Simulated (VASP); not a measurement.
The cell holds one Na (bcc) (111) slab, with vacuum along c, ions free to move until forces fall under 0.03 eV/Å, no reconstruction beyond this cell, dipole correction on.

```xyz
12
Lattice="5.9240 0.0000 0.0000 -2.9620 5.1304 0.0000 0.0000 0.0000 29.2606" Properties=species:S:1:pos:R:3 pbc="T T T"
Na     0.0000     3.4202     8.0176
Na     0.0000     0.0000     9.2156
Na     2.9620     1.7101    10.3108
Na     0.0000     3.4202    11.5880
Na     0.0000     0.0000    12.8093
Na     2.9620     1.7101    14.0238
Na     0.0000     3.4202    15.2368
Na     0.0000     0.0000    16.4514
Na     2.9620     1.7101    17.6727
Na     0.0000     3.4202    18.9498
Na     0.0000     0.0000    20.0451
Na     2.9620     1.7101    21.2430
```

Method: PBE GGA, VASP's PBE PAW potentials (set 64) (plane waves; VASP 6.6.1). Settings: 400 eV cut-off, 6×6×1 Γ-centred mesh, first-order Methfessel-Paxton smearing of 0.10 eV, potentials Na_pv.

Slab and bulk use different k-meshes, so the surface energy is good to a few per cent at best.

Q: Predict its surface energy, work function, band gap (on the k-mesh).

A: 
surface energy: 0.26 J/m²
work function: 2.69 eV
band gap (on the k-mesh): none (metal, semimetal or under 0.01 eV)

The cell is a thin slab with vacuum, built from Na (bcc): (111) face.
